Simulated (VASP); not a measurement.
# IrRu (P4/mmm) in VASP: settings compared

IrRu is run at these levels: PBEsol-based global hybrid with 25 % exact exchange, PBE0; tasks: single point.

Program: VASP 6.6.1. These are calculated values, not measurements. Logs are shortened: lines on timing, memory, paths and dates and some standing lists are left out, and cuts for length are marked.

## Step 1: The cell of the first run

Symmetry: P4/mmm, No. 123, tetragonal system. The conventional cell has a = 2.652 Å, b = 2.652 Å, c = 3.783 Å, α = 90.00°, β = 90.00°, γ = 90.00°. Ru (site symmetry 4/mmm) has 4 Ru at 2.65 Å and 8 Ir at 2.66 Å within 3.5 Å. Within 3.5 Å of Ir (site symmetry 4/mmm) lie 4 Ir at 2.65 Å and 8 Ru at 2.66 Å.

## Step 2: Single point, PBEsol-based global hybrid with 25 % exact exchange

Contents of POSCAR:

```
IrRu
1.0
    2.6517316033      0.0000000000      0.0000000000
    0.0000000000      2.6517316033      0.0000000000
    0.0000000000      0.0000000000      3.7827807826
Ru Ir
1 1
Direct
    0.0000000000      0.0000000000      0.0000000000
    0.5000000000      0.5000000000      0.5000000000
```

Contents of INCAR.step1:

```
PREC = Accurate ; ENCUT = 400
EDIFF = 1E-5 ; ISMEAR = -1
SIGMA = 0.05 ; LREAL = False
LASPH = True ; NELM = 120
ALGO = Normal ; ISIF = 2
LWAVE = True ; LCHARG = False
GGA = PE ; NBANDS = 18
GGA_COMPAT = False
```

Contents of INCAR.step2:

```
PREC = Accurate ; ENCUT = 400
EDIFF = 1E-6 ; ISMEAR = -1
SIGMA = 0.05 ; LREAL = False
LASPH = True ; NELM = 120
ALGO = Normal ; ISIF = 2
LWAVE = False ; LCHARG = False
GGA = PS ; LHFCALC = True
AEXX = 0.25 ; PRECFOCK = Normal
ISTART = 1 ; NBANDS = 18
GGA_COMPAT = False
```

Contents of KPOINTS:

```
Automatic mesh
0
Gamma
  5 5 4
```

Potentials or basis: VASP PAW PBE potentials, release 64 (Ru_pv, Ir).

Command:

```console
$ cat potpaw_PBE.64/Ru_pv/POTCAR potpaw_PBE.64/Ir/POTCAR > POTCAR
$ cp INCAR.step1 INCAR
$ mpirun -np 1 vasp_std > vasp.out
$ cp INCAR.step2 INCAR
$ mpirun -np 1 vasp_std > vasp.out
```

OUTCAR:

```text
PREC = Accurate
   ENCUT = 400
   EDIFF = 1E-6
   ISMEAR = -1
   LREAL = False
   LASPH = True
   NELM = 120
   ISIF = 2
   GGA = PS
   LHFCALC = True
   AEXX = 0.25
   PRECFOCK = Normal
   ISTART = 1

 ion  position               nearest neighbor table
   1  0.000  0.000  0.000-   2 2.66   2 2.66   2 2.66   2 2.66   2 2.66   2 2.66   2 2.66   2 2.66

   2  0.500  0.500  0.500-   1 2.66   1 2.66   1 2.66   1 2.66   1 2.66   1 2.66   1 2.66   1 2.66

  LATTYP: Found a simple tetragonal cell.
 ALAT       =     2.6517316033
 C/A-ratio  =     1.4265322998

  Lattice vectors:

 A1 = (   2.6517316033,   0.0000000000,   0.0000000000)
 A2 = (   0.0000000000,   2.6517316033,   0.0000000000)
 A3 = (   0.0000000000,   0.0000000000,   3.7827807826)

Analysis of symmetry for initial positions (statically):
=====================================================================
 Subroutine PRICEL returns:
 Original cell was already a primitive cell.

 Routine SETGRP: Setting up the symmetry group for a
 simple tetragonal supercell.

 Subroutine GETGRP returns: Found 16 space group operations
 (whereof 16 operations were pure point group operations)
 out of a pool of 16 trial point group operations.

The static configuration has the point symmetry D_4h.

Analysis of symmetry for dynamics (positions and initial velocities):
=====================================================================
 Subroutine PRICEL returns:
 Original cell was already a primitive cell.

 Routine SETGRP: Setting up the symmetry group for a
 simple tetragonal supercell.

 Subroutine GETGRP returns: Found 16 space group operations
 (whereof 16 operations were pure point group operations)
 out of a pool of 16 trial point group operations.

The dynamic configuration has the point symmetry D_4h.

 Subroutine INISYM returns: Found 16 space group operations
 (whereof 16 operations are pure point group operations),
 and found     1 'primitive' translations

----------------------------------------------------------------------------------------

                                     Primitive cell

  volume of cell :      26.5993

  direct lattice vectors                    reciprocal lattice vectors
     2.651731603  0.000000000  0.000000000     0.377112072  0.000000000  0.000000000
[... 83 lines left out ...]
   IBRION =     -1    ionic relax: 0-MD 1-quasi-New 2-CG
   NFREE  =      0    steps in history (QN), initial steepest desc. (CG)
   ISIF   =      2    stress and relaxation
   ISYM   =      3    0-nonsym 1-usesym 2-fastsym
   POTIM  = 0.5000    time-step for ionic-motion
   TEBEG  =    0.0;   TEEND  =   0.0 temperature during run
   PSTRESS=    0.0 pullay stress
   NELECT =      23.0000    total number of electrons
   NUPDOWN=      -1.0000    fix difference up-down
   EMIN   =  10.00;   EMAX   =-10.00  energy-range for DOS
   EFERMI =   0.00;   METHOD = LEGACY
   ISMEAR =    -1;   SIGMA  =   0.05  broadening in eV -4-tet -1-fermi 0-gaus
   EFERMI_NEDOS =   21; number of points for ismear=-14 and -15
   IALGO  =     38    algorithm
   IMIX   =      1    mixing-type and parameters
     AMIX     =   0.40;   BMIX     =  1.00
     AMIX_MAG =   1.60;   BMIX_MAG =  1.00
  volume/ion in A,a.u.               =      13.30        89.75
  Fermi-wavevector in a.u.,A,eV,Ry     =   1.559651  2.947312 33.096312  2.432510
  Thomas-Fermi vector in A             =   2.662978
   LORBIT       =      0    0 simple, 1 ext, 2 COOP (PROOUT), +10 PAW based schemes
   GGA     = PS    functional components
   LHFCALC =     T    Hartree Fock is set to
   PRECFOCK=normal    Normal, Fast or Accurate (Low or Medium for compatibility)
   ENCUT4O =  -1.0   cutoff for four orbital integrals eV
   NKREDX  =     1    reduce k-point grid by
   NKREDY  =     1    reduce k-point grid by
   NKREDZ  =     1    reduce k-point grid by
   AEXX    =    0.2500 exact exchange contribution
   HFSCREEN=    0.0000 screening length (either q_TF or 0.3 A-1)
   HFSCREENC=   0.0000 screening length for correlation (either q_TF or 0.3 A-1)
   ENCUTFOCK=  -1.0 apply spherical cutoff to Coloumb kernel
   IVDW    =     0    specifies the selected vdW correction
   LEPSILON=     F    determine dielectric tensor
   LRPA    =     F    only Hartree local field effects (RPA)
 non-spin polarized calculation
  energy-cutoff  :      400.00
  volume of cell :       26.60
 maximum number of plane-waves:       497
 NGX is ok and might be reduce to    18
  NGX = 14; NGY = 14; NGZ = 20

 number of electron      23.0000004 magnetization

 Free energy of the ion-electron system (eV)
  ---------------------------------------------------
  ext. energy  EPLUGINS =         0.00000000
  ---------------------------------------------------
  free energy    TOTEN  =       -24.37205821 eV

  energy without entropy =      -24.36976070  energy(sigma->0) =      -24.37090945

 E-fermi :  11.8732     XC(G=0): -11.2894

 val. band max:       11.4889829874   @ k =   0.4000   0.0000   0.2500
 cond. band min:      11.9278801314   @ k =   0.2000   0.0000   0.0000
 fundamental gap:      0.4388971440
 Fermi energy:        11.8732080617

 k-point     1 :       0.0000    0.0000    0.0000
  band No.  band energies     occupation
      1     -34.9110      2.00000
      2     -34.4242      2.00000
      3     -34.4242      2.00000
      4       0.1863      2.00000
      5       2.8109      2.00000
      6       3.3020      2.00000
[... 355 lines left out ...]
      5       5.2336      2.00000
      6       5.9379      2.00000
[... 10 lines left out ...]
     17      24.9205      0.00000
     18      26.3213      0.00000

------------------------ aborting loop because EDIFF is reached ----------------------------------------

  FORCE on cell =-STRESS in cart. coord.  units (eV):
  Direction    XX          YY          ZZ          XY          YZ          ZX
  --------------------------------------------------------------------------------------
  -------------------------------------------------------------------------------------
  Total       -0.0670604     -0.0670604      0.7638975      0.0000000      0.0000000      0.0000000
  in kB       -4.0393040     -4.0393040     46.0124515      0.0000000      0.0000000      0.0000000
  external PRESSURE =      12.6446145 kB  Pullay stress =       0.0000000 kB

 VOLUME and BASIS-vectors are now :
 -----------------------------------------------------------------------------
  energy-cutoff  :      400.00
  volume of cell :       26.60
      direct lattice vectors                 reciprocal lattice vectors
     2.651731603  0.000000000  0.000000000     0.377112072  0.000000000  0.000000000
     0.000000000  2.651731603  0.000000000     0.000000000  0.377112072  0.000000000
     0.000000000  0.000000000  3.782780783     0.000000000  0.000000000  0.264355789

 POSITION                                       TOTAL-FORCE (eV/Angst)
 -----------------------------------------------------------------------------------
      0.00000      0.00000      0.00000         0.000000      0.000000      0.000000
      1.32587      1.32587      1.89139         0.000000      0.000000      0.000000
 -----------------------------------------------------------------------------------
    total drift:                                0.000004     -0.000002     -0.000000

  FREE ENERGIE OF THE ION-ELECTRON SYSTEM (eV)
  ---------------------------------------------------
  free  energy   TOTEN  =       -24.3720582052 eV

  energy  without entropy=      -24.3697606970  energy(sigma->0) =      -24.37090945
```

It took 25 min on 1 thread of Oxide Virtual Turin-like, shared host; peak memory 0.11 GiB.

What came out:

```yaml
Free_energy: -24.3721 eV
Pressure: 1.3 GPa
Band_gap_on_the_k_mesh: zero (an odd number of electrons rules out a gap without spin polarisation)
```

Caveat: the k points lie up to 0.47 Å⁻¹ apart, too coarse for converged energies and pressures of a metal; the PAW data sets were made with another functional, which shifts forces and pressure a little; spin-orbit coupling is left out, which moves the levels of the heavy elements.

## Step 3: Single point, PBE0

This run uses another cell than the first one, of 13.58 Å³/atom.

Contents of POSCAR:

```
IrRu
1.0
    2.6698500663      0.0000000000      0.0000000000
    0.0000000000      2.6698500663      0.0000000000
    0.0000000000      0.0000000000      3.8091662229
Ru Ir
1 1
Direct
    0.0000000000      0.0000000000      0.0000000000
    0.5000000000      0.5000000000      0.5000000000
```

Contents of INCAR.step1:

```
SYSTEM = IrRu
PREC = Accurate
ENCUT = 400
EDIFF = 1E-5
ISMEAR = -1
SIGMA = 0.05
LREAL = .FALSE.
LASPH = .TRUE.
NELM = 120
ALGO = Normal
ISIF = 2
LWAVE = .TRUE.
LCHARG = .FALSE.
NBANDS = 18
GGA = PE
GGA_COMPAT = .FALSE.
```

Contents of INCAR.step2:

```
SYSTEM = IrRu
PREC = Accurate
ENCUT = 400
EDIFF = 1E-6
ISMEAR = -1
SIGMA = 0.05
LREAL = .FALSE.
LASPH = .TRUE.
NELM = 120
ALGO = Normal
ISIF = 2
LWAVE = .FALSE.
LCHARG = .FALSE.
GGA = PE
LHFCALC = .TRUE.
AEXX = 0.25
PRECFOCK = Normal
NBANDS = 18
ISTART = 1
GGA_COMPAT = .FALSE.
```

Contents of KPOINTS:

```
regular mesh
0
G
  5 5 4
  0 0 0
```

Potentials or basis: VASP PAW PBE potentials, release 64 (Ru_pv, Ir).

Command:

```console
$ cat potpaw_PBE.64/Ru_pv/POTCAR potpaw_PBE.64/Ir/POTCAR > POTCAR
$ cp INCAR.step1 INCAR
$ mpirun -np 1 vasp_std > vasp.out
$ cp INCAR.step2 INCAR
$ mpirun -np 1 vasp_std > vasp.out
```

It took 22 min on 1 thread of Oxide Virtual Turin-like, shared host; peak memory 0.11 GiB.

It converged, with:

```
Free energy            : -23.0170 eV
Pressure               : 0.8 GPa
Band gap on the k mesh : zero (an odd number of electrons rules out a gap without spin polarisation)
```

Stress tensor (GPa, compression positive):
```
-0.77  0.00  0.00
 0.00 -0.77  0.00
 0.00  0.00  4.01
```

Levels at points of the mesh, in eV from the Fermi level:
| k point | band 8 | band 9 | band 10 | band 11 | band 12 | band 13 | band 14 | band 15 | band 16 | band 17 |
| --- | --- | --- | --- | --- | --- | --- | --- | --- | --- | --- |
| (0.00, 0.00, 0.00) | -4.32 | -4.32 | -1.69 | -1.63 | 1.71 | 2.78 | 2.78 | 3.04 | 14.18 | 14.32 |
| (0.00, 0.00, 0.50) | -3.69 | -2.83 | -2.15 | -2.15 | -1.43 | -1.43 | -0.69 | 0.72 | 14.68 | 19.80 |

Caveat: the k points lie up to 0.47 Å⁻¹ apart, too coarse for converged energies and pressures of a metal; the PAW data sets were made with another functional, which shifts forces and pressure a little; spin-orbit coupling is left out, which moves the levels of the heavy elements.

The gap in the log of VASP goes by the Fermi energy; the results here count the filled bands.